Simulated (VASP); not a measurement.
These are PBEsol GGA, VASP's PBE PAW potentials (set 64) (plane waves; VASP 6.6.1) values and carry that method's errors.

A VASP calculation is set up with these files.

POSCAR:
```
HfC
1
    3.8137212534    -0.0000000000    -0.0000000000
   -1.9068606267     3.3027795552     0.0000000000
    0.0000000000     0.0000000000     4.5995587870
Hf C
2 2
Direct
  0.3333330000   0.6666670000   0.9415099451
  0.6666670000   0.3333330000   0.4415099451
  0.3333330000   0.6666670000   0.4334900549
  0.6666670000   0.3333330000   0.9334900549
```

KPOINTS:
```
k-points along high-symmetry lines
10
Line-mode
Reciprocal
  0.000000   0.000000   0.000000 ! GAMMA
  0.500000   0.000000   0.000000 ! M

  0.500000   0.000000   0.000000 ! M
  0.333333   0.333333   0.000000 ! K

  0.333333   0.333333   0.000000 ! K
  0.000000   0.000000   0.000000 ! GAMMA

  0.000000   0.000000   0.000000 ! GAMMA
  0.000000   0.000000   0.500000 ! A

  0.000000   0.000000   0.500000 ! A
  0.500000   0.000000   0.500000 ! L

  0.500000   0.000000   0.500000 ! L
  0.333333   0.333333   0.500000 ! H

  0.333333   0.333333   0.500000 ! H
  0.000000   0.000000   0.500000 ! A

  0.500000   0.000000   0.500000 ! L
  0.500000   0.000000   0.000000 ! M

  0.333333   0.333333   0.500000 ! H
  0.333333   0.333333   0.000000 ! K
```

**INCAR**
```
! general
SYSTEM =HfC
PREC   =Accurate
ENCUT  =520
LREAL  =.FALSE.   ! projection in real space or not
LASPH  =.TRUE.   ! aspherical one-centre terms
ICHARG =11   ! fixed density

! electronic loop
EDIFF  =1E-7
NELM   =100   ! most electronic steps
ALGO   =Normal
LMAXMIX=6

! smearing
ISMEAR =0   ! Gaussian
SIGMA  =0.05   ! width (eV)

! functional
GGA    =PS   ! PBEsol

! output
LWAVE  =.FALSE.
LCHARG =.FALSE.
LORBIT =11   ! lm-projected
```

POTCAR, in this order: Hf_pv C (PBE.64 set). Program: vasp_std. Read from the step before: CHGCAR.

What VASP printed:

**OSZICAR**
```
       N       E                     dE             d eps       ncg     rms          rms(c)
DAV:   1     0.967005266182E+02    0.96701E+02   -0.16002E+04  3264   0.149E+03
DAV:   2    -0.367116650138E+02   -0.13341E+03   -0.13061E+03  4092   0.327E+02
DAV:   3    -0.427839476755E+02   -0.60723E+01   -0.58961E+01  4270   0.490E+01
DAV:   4    -0.428825060468E+02   -0.98558E-01   -0.98329E-01  4228   0.649E+00
DAV:   5    -0.428838215663E+02   -0.13155E-02   -0.13147E-02  4274   0.677E-01
DAV:   6    -0.428838415968E+02   -0.20031E-04   -0.20025E-04  4266   0.861E-02
DAV:   7    -0.428838419528E+02   -0.35595E-06   -0.35609E-06  4232   0.106E-02
DAV:   8    -0.428838419605E+02   -0.76939E-08   -0.75718E-08  3718   0.157E-03
   1 F= -.42883842E+02 E0= -.42883013E+02  d E =-.165746E-02
```

### OUTCAR
```
 val. band max:        4.6900642236   @ k =   0.0741   0.0741   0.0000

 cond. band min:       4.7207111489   @ k =   0.4815   0.0370   0.0000



 k-point     1 :       0.0000    0.0000    0.0000
  band No.  band energies     occupation
      1     -25.5135      2.00000
      2     -25.3416      2.00000
      3     -25.3416      2.00000
      4     -25.1174      2.00000
      5     -25.1174      2.00000
      6     -24.8677      2.00000
      7      -7.0875      2.00000
      8      -5.3455      2.00000
      9       1.6730      2.00000
     10       1.6730      2.00000
     11       1.8759      2.00000
     12       1.8759      2.00000
     13       2.6153      2.00000
     14       5.7459      0.00000
     15       5.7771      0.00000
     16       5.7772      0.00000
     17       6.9342      0.00000
     18       9.4394      0.00000

 k-point     2 :       0.0556    0.0000    0.0000
  band No.  band energies     occupation
      1     -25.5089      2.00000
      2     -25.3450      2.00000
      3     -25.3442      2.00000
      4     -25.1229      2.00000
      5     -25.1169      2.00000
      6     -24.8719      2.00000
      7      -7.0478      2.00000
      8      -5.3247      2.00000
      9       1.6037      2.00000
     10       1.7150      2.00000
     11       1.8682      2.00000
     12       1.9178      2.00000
     13       2.6045      2.00000
     14       5.2902      0.00000
     15       5.7293      0.00000
     16       6.2175      0.00000
     17       7.0864      0.00000
     18       9.4784      0.00000

 k-point     3 :       0.1111    0.0000    0.0000
  band No.  band energies     occupation
      1     -25.4953      2.00000
      2     -25.3549      2.00000
      3     -25.3516      2.00000
      4     -25.1386      2.00000
      5     -25.1157      2.00000
      6     -24.8841      2.00000
      7      -6.9319      2.00000
      8      -5.2661      2.00000
      9       1.4280      2.00000
     10       1.8360      2.00000
...
```

Bands cross the Fermi level, so this is a metal: the "val. band max" and "cond. band min" that VASP prints are only the nearest states below and above that level, not the edges of a gap. The density is held fixed in this step, so its total energy and stress have no physical meaning. Unless said otherwise, spin-orbit coupling is left out, though it shifts the bands of the heavy elements here.

The structure was generated: HfC was put into the wurtzite type (P6_3mc), which need not be its known phase. It was relaxed first, which changed the volume by -41 % and took it out of wurtzite's fourfold coordination: the Hf–C layers are now nearly flat, and each atom has five close neighbours of the other kind.
